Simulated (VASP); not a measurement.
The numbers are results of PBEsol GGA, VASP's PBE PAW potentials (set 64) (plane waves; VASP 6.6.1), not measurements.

The input files of a VASP run:

POSCAR:
```
PbI2
1
    2.2693819716    -3.9306850332     0.0000000000
    2.2693819716     3.9306850332     0.0000000000
    0.0000000000    -0.0000000000     7.3133592353
Pb I
1 2
Direct
  0.0000000000   0.0000000000   0.0000000000
  0.3333330000   0.6666670000   0.2655665691
  0.6666670000   0.3333330000   0.7344334309
```

### KPOINTS
```
K-points
0
Gamma
 6 6 4
```

### INCAR
```
! general
SYSTEM  = PbI2
PREC    = Accurate
ENCUT   = 480
LREAL   = F
LASPH   = T

! electronic loop
EDIFF   = 1E-7
NELM    = 100
ALGO    = Normal
LMAXMIX = 4

! smearing
ISMEAR  = 0
SIGMA   = 0.05

! functional
GGA     = PS

! ions
IBRION  = 2
NSW     = 30
ISIF    = 2
EDIFFG  = -0.01

! output
LWAVE   = F
LCHARG  = F
```

POTCAR, in this order: Pb_d I (PBE.64 set). Program: vasp_std.

Output

OSZICAR:
```
       N       E                     dE             d eps       ncg     rms          rms(c)
DAV:   1     0.227624696155E+03    0.22762E+03   -0.11314E+04   864   0.128E+03
DAV:   2     0.112765804199E+02   -0.21635E+03   -0.21032E+03  1072   0.319E+02
DAV:   3    -0.870976250143E+01   -0.19986E+02   -0.19792E+02  1036   0.104E+02
DAV:   4    -0.949534777273E+01   -0.78559E+00   -0.78331E+00  1196   0.257E+01
DAV:   5    -0.950927545627E+01   -0.13928E-01   -0.13926E-01  1030   0.265E+00    0.344E+00
DAV:   6    -0.932334432898E+01    0.18593E+00   -0.48934E-01  1092   0.509E+00    0.229E+00
DAV:   7    -0.931523528332E+01    0.81090E-02   -0.16513E-01   998   0.218E+00    0.968E-01
DAV:   8    -0.931577048604E+01   -0.53520E-03   -0.21648E-02   930   0.138E+00    0.211E-01
DAV:   9    -0.931573905096E+01    0.31435E-04   -0.31454E-03   952   0.440E-01    0.890E-02
DAV:  10    -0.931579077167E+01   -0.51721E-04   -0.32967E-04   892   0.153E-01    0.241E-02
DAV:  11    -0.931579917654E+01   -0.84049E-05   -0.43153E-05  1072   0.414E-02    0.143E-02
DAV:  12    -0.931579859323E+01    0.58331E-06   -0.80873E-06   992   0.190E-02    0.409E-03
DAV:  13    -0.931579864569E+01   -0.52464E-07   -0.69859E-07   978   0.510E-03
   1 F= -.93157986E+01 E0= -.93157986E+01  d E =-.931580E+01
       N       E                     dE             d eps       ncg     rms          rms(c)
DAV:   1    -0.932076829130E+01   -0.49697E-02   -0.24247E-01   868   0.199E+00    0.181E-01
DAV:   2    -0.932161275634E+01   -0.84447E-03   -0.95967E-03   902   0.539E-01    0.560E-02
DAV:   3    -0.932160394327E+01    0.88131E-05   -0.21059E-04  1044   0.107E-01    0.463E-02
DAV:   4    -0.932159761723E+01    0.63260E-05   -0.23268E-05   962   0.263E-02    0.223E-02
DAV:   5    -0.932159764684E+01   -0.29604E-07   -0.58148E-06   972   0.132E-02    0.460E-03
DAV:   6    -0.932159801180E+01   -0.36497E-06   -0.77372E-07  1028   0.524E-03    0.386E-03
DAV:   7    -0.932159802310E+01   -0.11290E-07   -0.23907E-08   450   0.125E-03
   2 F= -.93215980E+01 E0= -.93215980E+01  d E =-.579938E-02
       N       E                     dE             d eps       ncg     rms          rms(c)
DAV:   1    -0.932518684297E+01   -0.35888E-02   -0.21811E+00   868   0.599E+00    0.556E-01
DAV:   2    -0.933278179879E+01   -0.75950E-02   -0.86366E-02   908   0.161E+00    0.160E-01
DAV:   3    -0.933270258654E+01    0.79212E-04   -0.18365E-03  1050   0.320E-01    0.132E-01
DAV:   4    -0.933263869364E+01    0.63893E-04   -0.20656E-04   928   0.779E-02    0.636E-02
DAV:   5    -0.933263582404E+01    0.28696E-05   -0.52866E-05   962   0.406E-02    0.135E-02
DAV:   6    -0.933263743923E+01   -0.16152E-05   -0.58475E-06  1032   0.154E-02    0.954E-03
DAV:   7    -0.933263761035E+01   -0.17112E-06   -0.23887E-07   846   0.326E-03    0.460E-03
DAV:   8    -0.933263780067E+01   -0.19032E-06   -0.24902E-07   704   0.306E-03    0.823E-04
DAV:   9    -0.933263781884E+01   -0.18179E-07   -0.32627E-08   490   0.141E-03
   3 F= -.93326378E+01 E0= -.93326378E+01  d E =-.168392E-01
       N       E                     dE             d eps       ncg     rms          rms(c)
DAV:   1    -0.929450192758E+01    0.38136E-01   -0.86912E+00   868   0.120E+01    0.118E+00
DAV:   2    -0.932565496591E+01   -0.31153E-01   -0.35284E-01   904   0.321E+00    0.307E-01
DAV:   3    -0.932541057021E+01    0.24440E-03   -0.76896E-03  1074   0.667E-01    0.250E-01
DAV:   4    -0.932512625716E+01    0.28431E-03   -0.84393E-04   904   0.157E-01    0.123E-01
DAV:   5    -0.932511363837E+01    0.12619E-04   -0.21457E-04   938   0.790E-02    0.307E-02
DAV:   6    -0.932511815218E+01   -0.45138E-05   -0.18414E-05  1032   0.297E-02    0.127E-02
DAV:   7    -0.932511929187E+01   -0.11397E-05   -0.18497E-06   932   0.779E-03    0.651E-03
DAV:   8    -0.932511972875E+01   -0.43688E-06   -0.93426E-07   940   0.619E-03    0.115E-03
DAV:   9    -0.932511976068E+01   -0.31926E-07   -0.11663E-07   574   0.234E-03
   4 F= -.93251198E+01 E0= -.93251198E+01  d E =-.932111E-02
       N       E                     dE             d eps       ncg     rms          rms(c)
DAV:   1    -0.931905591503E+01    0.60638E-02   -0.41526E+00   868   0.833E+00    0.761E-01
DAV:   2    -0.933501122159E+01   -0.15955E-01   -0.17903E-01   930   0.231E+00    0.242E-01
DAV:   3    -0.933473894712E+01    0.27227E-03   -0.36339E-03  1020   0.439E-01    0.208E-01
DAV:   4    -0.933461553749E+01    0.12341E-03   -0.43869E-04   980   0.112E-01    0.974E-02
DAV:   5    -0.933459382540E+01    0.21712E-04   -0.11044E-04  1110   0.630E-02    0.225E-02
DAV:   6    -0.933459510298E+01   -0.12776E-05   -0.19567E-05  1010   0.247E-02    0.187E-02
DAV:   7    -0.933459519043E+01   -0.87452E-07   -0.66603E-07   970   0.566E-03
   5 F= -.93345952E+01 E0= -.93345952E+01  d E =-.187965E-01
```

File OUTCAR:
```
------------------------ aborting loop because EDIFF is reached ----------------------------------------
  FORCE on cell =-STRESS in cart. coord.  units (eV):
  Direction    XX          YY          ZZ          XY          YZ          ZX
  --------------------------------------------------------------------------------------
  Total       -0.0723816     -0.0723816     -0.1882742      0.0000000     -0.0000000     -0.0000000
  in kB       -0.8888245     -0.8888245     -2.3119515      0.0000000     -0.0000000     -0.0000000
  external PRESSURE =      -1.3632002 kB  Pullay stress =       0.0000000 kB
  volume of cell :      130.47
      direct lattice vectors                 reciprocal lattice vectors
     2.269381972 -3.930685033  0.000000000     0.220324303 -0.127204290  0.000000000
     2.269381972  3.930685033  0.000000000     0.220324303  0.127204290  0.000000000
     0.000000000  0.000000000  7.313359235     0.000000000  0.000000000  0.136736070
  FREE ENERGIE OF THE ION-ELECTRON SYSTEM (eV)
  ---------------------------------------------------
  free  energy   TOTEN  =        -9.3345951904 eV

  energy  without entropy=       -9.3345951904  energy(sigma->0) =       -9.33459519

 reached required accuracy - stopping structural energy minimisation
```
(Selected blocks of OUTCAR.)

File CONTCAR:
```
PbI2
   1.00000000000000
     2.2693819716000001   -3.9306850332000001    0.0000000000000000
     2.2693819716000001    3.9306850332000001    0.0000000000000000
     0.0000000000000000    0.0000000000000000    7.3133592353000001
  Pb              I
     1     2
Direct
     0.0000000000000000    0.0000000000000000    0.0000000000000000
     0.3333330000000032    0.6666669999999968    0.2557001864352960
     0.6666669999999968    0.3333330000000032    0.7442998135647039
```

Without a dispersion term in the relaxation, distances and binding between the weakly bound layers, chains or molecules are unreliable, and so is what depends on them.

The compound is PbI2 in the 1T layered structure. This cell was strained or had an atom moved on purpose. Symmetry was kept, so distortions that lower it aren't found.
